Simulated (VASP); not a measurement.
**AgBr (relaxed from the rock salt structure, space group Fm-3m): computed properties**

The numbers are results of r2SCAN meta-GGA, VASP's PBE PAW potentials (set 64) (plane waves; VASP 6.6.1), not measurements.

```yaml
space_group: Fm-3m (225)
cell: a = 5.773 Å, b = 5.773 Å, c = 5.773 Å, α = 90.00°, β = 90.00°, γ = 90.00°
volume_per_atom: 24.06 Å³/atom
band gap (over mesh and band path): 1.24 eV
smallest direct gap (over mesh and band path): 3.21 eV
band_edge_character: indirect, L to Γ
density: 6.48 g/cm³
```

```yaml
crystal:
  lattice:
    - [0.00000, 2.88674, 2.88674]
    - [2.88674, 0.00000, 2.88674]
    - [2.88674, 2.88674, 0.00000]
  atoms:
    - { symbol: Ag, position: [0.00000, 0.00000, 0.00000] }
    - { symbol: Br, position: [0.50000, 0.50000, 0.50000] }
```

The structure was generated: AgBr was put into the rock salt type (Fm-3m), which need not be its known phase. It was relaxed first. Symmetry was kept, so distortions that lower it aren't found.
